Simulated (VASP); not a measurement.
# LaAg3 (Pm-3m) in VASP: settings compared

The runs below take LaAg3 through single point, with r2SCAN, r2SCAN+D3(BJ)+U.

Everything below comes from runs of VASP 6.6.1. Logs are shortened: lines on timing, memory, paths and dates and some standing lists are left out, and cuts for length are marked.

### Step 1. The cell of the first run

It takes space group Pm-3m (No. 221, cubic). The conventional cell has a = 4.476 Å, b = 4.476 Å, c = 4.476 Å, α = 90.00°, β = 90.00°, γ = 90.00°. La (site symmetry m-3m) has 12 Ag at 3.16 Å within 4.2 Å. Within 4.2 Å of Ag (site symmetry 4/mmm) lie 4 La at 3.16 Å and 8 Ag at 3.16 Å.

### Step 2. Single point, r2SCAN

The input, POSCAR:

```
LaAg3
1.0
    4.4758280000      0.0000000000      0.0000000000
    0.0000000000      4.4758280000      0.0000000000
    0.0000000000      0.0000000000      4.4758280000
La Ag
1 3
Direct
    0.0000000000      0.0000000000      0.0000000000
    0.0000000000      0.5000000000      0.5000000000
    0.5000000000      0.0000000000      0.5000000000
    0.5000000000      0.5000000000      0.0000000000
```

The input, INCAR.step1:

```
SYSTEM = LaAg3
PREC     = Accurate       ! precision mode
ENCUT    = 550            ! plane-wave cutoff, eV
ISMEAR   = 1              ! smearing method
SIGMA    = 0.0192         ! smearing width, eV
LREAL    = .False.        ! projectors in reciprocal space
LASPH    = .True.         ! aspherical terms in the spheres
NELM     = 200            ! most SCF steps
NBANDS   = 30             ! bands
GGA      = PE             ! functional
ALGO     = Normal         ! electronic algorithm
EDIFF    = 1E-5           ! SCF threshold, eV
LWAVE    = .True.         ! write WAVECAR
LCHARG   = .False.        ! write CHGCAR
GGA_COMPAT= .False.      
LMAXMIX  = 6              ! l up to which the mixer works
```

The input, INCAR.step2:

```
SYSTEM = LaAg3
PREC     = Accurate       ! precision mode
ENCUT    = 550            ! plane-wave cutoff, eV
EDIFF    = 1E-6           ! SCF threshold, eV
ISMEAR   = 1              ! smearing method
SIGMA    = 0.0192         ! smearing width, eV
LREAL    = .False.        ! projectors in reciprocal space
LASPH    = .True.         ! aspherical terms in the spheres
NELM     = 200            ! most SCF steps
ALGO     = Normal         ! electronic algorithm
ISIF     = 2              ! what is computed and relaxed
LWAVE    = .False.        ! write WAVECAR
LCHARG   = .False.        ! write CHGCAR
METAGGA  = R2SCAN         ! meta-GGA
LMIXTAU  = .True.       
NBANDS   = 30             ! bands
ISTART   = 1            
GGA_COMPAT= .False.      
LMAXMIX  = 6              ! l up to which the mixer works
```

The input, KPOINTS:

```
Automatic mesh
0
Gamma
  6 6 6
  0 0 0
```

Potentials or basis: VASP PAW PBE potentials, release 64 (La, Ag).

Run with:

```
$ cat potpaw_PBE.64/La/POTCAR potpaw_PBE.64/Ag/POTCAR > POTCAR
$ cp INCAR.step1 INCAR
$ mpirun -np 1 vasp_std > vasp.out
$ cp INCAR.step2 INCAR
$ mpirun -np 1 vasp_std > vasp.out
```

OUTCAR:

```text
SYSTEM = LaAg3
   PREC = Accurate
   ENCUT = 550
   EDIFF = 1E-6
   ISMEAR = 1
   LREAL = .False.
   LASPH = .True.
   NELM = 200
   ISIF = 2
   METAGGA = R2SCAN
   ISTART = 1

 ion  position               nearest neighbor table
   1  0.000  0.000  0.000-   2 3.16   3 3.16   4 3.16   2 3.16   3 3.16   2 3.16   4 3.16   2 3.16
                             3 3.16   4 3.16   3 3.16   4 3.16
   2  0.000  0.500  0.500-   1 3.16   3 3.16   4 3.16   1 3.16   4 3.16   1 3.16   3 3.16   1 3.16
                             3 3.16   4 3.16   4 3.16   3 3.16
   3  0.500  0.000  0.500-   1 3.16   2 3.16   4 3.16   1 3.16   4 3.16   2 3.16   4 3.16   4 3.16
                             1 3.16   2 3.16   1 3.16   2 3.16
   4  0.500  0.500  0.000-   1 3.16   2 3.16   3 3.16   2 3.16   3 3.16   1 3.16   3 3.16   3 3.16
                             1 3.16   2 3.16   2 3.16   1 3.16

  LATTYP: Found a simple cubic cell.
 ALAT       =     4.4758280000

  Lattice vectors:

 A1 = (   4.4758280000,   0.0000000000,   0.0000000000)
 A2 = (   0.0000000000,   4.4758280000,   0.0000000000)
 A3 = (   0.0000000000,   0.0000000000,   4.4758280000)

Analysis of symmetry for initial positions (statically):
=====================================================================
 Subroutine PRICEL returns:
 Original cell was already a primitive cell.

 Routine SETGRP: Setting up the symmetry group for a
 simple cubic supercell.

 Subroutine GETGRP returns: Found 48 space group operations
 (whereof 48 operations were pure point group operations)
 out of a pool of 48 trial point group operations.

The static configuration has the point symmetry O_h .

Analysis of symmetry for dynamics (positions and initial velocities):
=====================================================================
 Subroutine PRICEL returns:
 Original cell was already a primitive cell.

 Routine SETGRP: Setting up the symmetry group for a
 simple cubic supercell.

 Subroutine GETGRP returns: Found 48 space group operations
 (whereof 48 operations were pure point group operations)
 out of a pool of 48 trial point group operations.

The dynamic configuration has the point symmetry O_h .

 Subroutine INISYM returns: Found 48 space group operations
[... 91 lines left out ...]
   LNONCOLLINEAR =      F non collinear calculations
   LSORBIT =      F    spin-orbit coupling
   LASPH  =      T    aspherical Exc in radial PAW
   ENCUT  =  550.0 eV  40.42 Ry    6.36 a.u.   8.56  8.56  8.56*2*pi/ulx,y,z
   NELM   =    200;   NELMIN=  2; NELMDL=  0     # of ELM steps
   EDIFF  = 0.1E-05   stopping-criterion for ELM
   LREAL  =      F    real-space projection
   EDIFFG = 0.1E-04   stopping-criterion for IOM
   NSW    =      0    number of steps for IOM
   IBRION =     -1    ionic relax: 0-MD 1-quasi-New 2-CG
   NFREE  =      0    steps in history (QN), initial steepest desc. (CG)
   ISIF   =      2    stress and relaxation
   ISYM   =      2    0-nonsym 1-usesym 2-fastsym
   POTIM  = 0.5000    time-step for ionic-motion
   TEBEG  =    0.0;   TEEND  =   0.0 temperature during run
   PSTRESS=    0.0 pullay stress
   NELECT =      44.0000    total number of electrons
   NUPDOWN=      -1.0000    fix difference up-down
   EMIN   =  10.00;   EMAX   =-10.00  energy-range for DOS
   EFERMI =   0.00;   METHOD = LEGACY
   ISMEAR =     1;   SIGMA  =   0.02  broadening in eV -4-tet -1-fermi 0-gaus
   EFERMI_NEDOS =   21; number of points for ismear=-14 and -15
   IALGO  =     38    algorithm
   IMIX   =      4    mixing-type and parameters
     AMIX     =   0.40;   BMIX     =  1.00
     AMIX_MAG =   1.60;   BMIX_MAG =  1.00
  volume/ion in A,a.u.               =      22.42       151.27
  Fermi-wavevector in a.u.,A,eV,Ry     =   1.291276  2.440157 22.686260  1.667393
  Thomas-Fermi vector in A             =   2.423056
   LORBIT       =      0    0 simple, 1 ext, 2 COOP (PROOUT), +10 PAW based schemes
   METAGGA = R2SCAN    functional components
   LHFCALC =     F    Hartree Fock is set to
   AEXX    =    0.0000 exact exchange contribution
   IVDW    =     0    specifies the selected vdW correction
   LEPSILON=     F    determine dielectric tensor
   LRPA    =     F    only Hartree local field effects (RPA)
 non-spin polarized calculation
 Methfessel and Paxton  Order N= 1 SIGMA  =   0.02
  energy-cutoff  :      550.00
  volume of cell :       89.66
 maximum number of plane-waves:      2666
 NGX is ok and might be reduce to    36
   NGX = 17   NGY = 17   NGZ = 17

 number of electron      44.0000010 magnetization

 Free energy of the ion-electron system (eV)
  ---------------------------------------------------
  ext. energy  EPLUGINS =         0.00000000
  ---------------------------------------------------
  free energy    TOTEN  =       -93.66923617 eV

  energy without entropy =      -93.66935573  energy(sigma->0) =      -93.66927602

 E-fermi :   8.0909     XC(G=0): -11.7070

 val. band max:        8.0804318652   @ k =   0.5000   0.3333   0.0000
 cond. band min:       8.1364735068   @ k =   0.1667   0.1667   0.1667
 fundamental gap:      0.0560416415
 Fermi energy:         8.0908948901

 k-point     1 :       0.0000    0.0000    0.0000
  band No.  band energies     occupation
      1     -26.1385      2.00000
      2      -9.3985      2.00000
      3      -9.3985      2.00000
      4      -9.3985      2.00000
      5       1.7811      2.00000
      6       1.9644      2.00000
[... 649 lines left out ...]
     29      10.1862      0.00000
     30      10.3723      0.00000

------------------------ aborting loop because EDIFF is reached ----------------------------------------

  FORCE on cell =-STRESS in cart. coord.  units (eV):
  Direction    XX          YY          ZZ          XY          YZ          ZX
  --------------------------------------------------------------------------------------
  -------------------------------------------------------------------------------------
  Total        1.7464321      1.7464321      1.7464321     -0.0000000      0.0000000     -0.0000000
  in kB       31.2062883     31.2062883     31.2062883     -0.0000000      0.0000000     -0.0000000
  external PRESSURE =      31.2062883 kB  Pullay stress =       0.0000000 kB

 VOLUME and BASIS-vectors are now :
 -----------------------------------------------------------------------------
  energy-cutoff  :      550.00
  volume of cell :       89.66
      direct lattice vectors                 reciprocal lattice vectors
     4.475828000  0.000000000  0.000000000     0.223422348  0.000000000  0.000000000
     0.000000000  4.475828000  0.000000000     0.000000000  0.223422348  0.000000000
     0.000000000  0.000000000  4.475828000     0.000000000  0.000000000  0.223422348

 POSITION                                       TOTAL-FORCE (eV/Angst)
 -----------------------------------------------------------------------------------
      0.00000      0.00000      0.00000         0.000000      0.000000      0.000000
      0.00000      2.23791      2.23791         0.000000      0.000000      0.000000
      2.23791      0.00000      2.23791         0.000000      0.000000      0.000000
      2.23791      2.23791      0.00000         0.000000      0.000000      0.000000
 -----------------------------------------------------------------------------------
    total drift:                               -0.000000      0.000000      0.000000

  FREE ENERGIE OF THE ION-ELECTRON SYSTEM (eV)
  ---------------------------------------------------
  free  energy   TOTEN  =       -93.6692361699 eV

  energy  without entropy=      -93.6693557317  energy(sigma->0) =      -93.66927602
```

OUTCAR.step1:

```text
SYSTEM = LaAg3
   PREC = Accurate
   ENCUT = 550
   ISMEAR = 1
   LREAL = .False.
   LASPH = .True.
[... 886 lines left out ...]
      0.00000      2.23791      2.23791         0.000000      0.000000      0.000000
      2.23791      0.00000      2.23791         0.000000      0.000000      0.000000
      2.23791      2.23791      0.00000         0.000000      0.000000      0.000000
 -----------------------------------------------------------------------------------
    total drift:                                0.000000      0.000000      0.000000

  FREE ENERGIE OF THE ION-ELECTRON SYSTEM (eV)
  ---------------------------------------------------
  free  energy   TOTEN  =       -13.0202829628 eV

  energy  without entropy=      -13.0200754904  energy(sigma->0) =      -13.02021381
```

It took 6.7 min on 1 thread of Intel Xeon 8481C, shared host; peak memory 0.26 GiB.

What came out:

| Item | Value |
| --- | --- |
| Free energy | -93.6692 eV |
| Pressure | 3.1 GPa |
| Band gap on the k mesh | zero (bands 22 and 23 overlap by 1.38 eV) |

Levels at points of the mesh, in eV from the Fermi level:
| k point | band 20 | band 21 | band 22 | band 23 | band 24 | band 25 |
| --- | --- | --- | --- | --- | --- | --- |
| (0.00, 0.00, 0.00) | -3.68 | 0.71 | 0.71 | 1.41 | 1.41 | 1.41 |
| (0.50, 0.00, 0.00) | -3.50 | -3.48 | 0.55 | 0.55 | 0.60 | 1.64 |
| (0.50, 0.50, 0.00) | -3.67 | -1.60 | -0.66 | -0.66 | 1.32 | 1.32 |
| (0.50, 0.50, 0.50) | -0.57 | -0.57 | -0.57 | -0.47 | 1.06 | 1.06 |

Caveat: the cell stands under pressure; the PAW data sets were made with another functional, which shifts forces and pressure a little; spin-orbit coupling is left out, which moves the levels of the heavy elements.

### Step 3. Single point, r2SCAN+D3(BJ)+U

POSCAR is that of step 2.

The input, INCAR.step1:

```
ALGO = Normal
EDIFF = 1E-5
ENCUT = 550
GGA = PE
GGA_COMPAT = F
ISMEAR = 1
LASPH = T
LCHARG = F
LDAU = T
LDAUJ = 0 0
LDAUL = -1 2
LDAUTYPE = 2
LDAUU = 0 3
LMAXMIX = 6
LREAL = F
LWAVE = T
NBANDS = 30
NELM = 200
PREC = Accurate
SIGMA = 0.0192
```

The input, INCAR.step2:

```
ALGO = Normal
EDIFF = 1E-6
ENCUT = 550
GGA_COMPAT = F
ISIF = 2
ISMEAR = 1
ISTART = 1
IVDW = 12
LASPH = T
LCHARG = T
LDAU = T
LDAUJ = 0 0
LDAUL = -1 2
LDAUPRINT = 1
LDAUTYPE = 2
LDAUU = 0 3
LELF = T
LMAXMIX = 6
LMIXTAU = T
LREAL = F
LVHAR = T
LWAVE = F
METAGGA = R2SCAN
NBANDS = 30
NELM = 200
PREC = Accurate
SIGMA = 0.0192
VDW_A1 = 0.49484001
VDW_A2 = 5.73083694
VDW_S6 = 1.0
VDW_S8 = 0.78981345
```

The input, KPOINTS:

```
Automatic mesh
0
Gamma
  4 4 4
  0.5 0.5 0.5
```

Potentials or basis: VASP PAW PBE potentials, release 64 (La, Ag).

Run with:

```
$ cat potpaw_PBE.64/La/POTCAR potpaw_PBE.64/Ag/POTCAR > POTCAR
$ cp INCAR.step1 INCAR
$ mpirun -np 1 vasp_std > vasp.out
$ cp INCAR.step2 INCAR
$ mpirun -np 1 vasp_std > vasp.out
```

Run time: 98 s. Hardware: 1 thread of Intel Xeon 8481C, shared host; peak memory 0.23 GiB.

Results (log left out):

```
Free energy                : -91.2439 eV
Pressure                   : 2.0 GPa
Dispersion energy per atom : -0.240 eV
```

Levels at points of the mesh, in eV from the Fermi level:
```
           k point  band 19  band 20  band 21  band 22  band 23  band 24  band 25  band 26
(0.12, 0.12, 0.12)    -4.90    -4.74    -0.11    -0.11     0.50     1.42     1.42     1.76
```

Eigenvalues of the final occupation matrices:
| site | spin | trace | eigenvalues |
| --- | --- | --- | --- |
| site 2 d | 1 | 4.66 | 0.92 0.93 0.93 0.93 0.94 |
| site 2 d | 2 | 4.66 | 0.92 0.93 0.93 0.93 0.94 |
| site 3 d | 1 | 4.66 | 0.92 0.93 0.93 0.93 0.94 |
| site 3 d | 2 | 4.66 | 0.92 0.93 0.93 0.93 0.94 |
| site 4 d | 1 | 4.66 | 0.92 0.93 0.93 0.93 0.94 |
| site 4 d | 2 | 4.66 | 0.92 0.93 0.93 0.93 0.94 |

Caveat: the PAW data sets were made with another functional, which shifts forces and pressure a little; spin-orbit coupling is left out, which moves the levels of the heavy elements; U without spin polarisation on a metal has little footing; the U is typed as a test and isn't derived for this compound.

The gap in the log of VASP goes by the Fermi energy; the results here count the filled bands.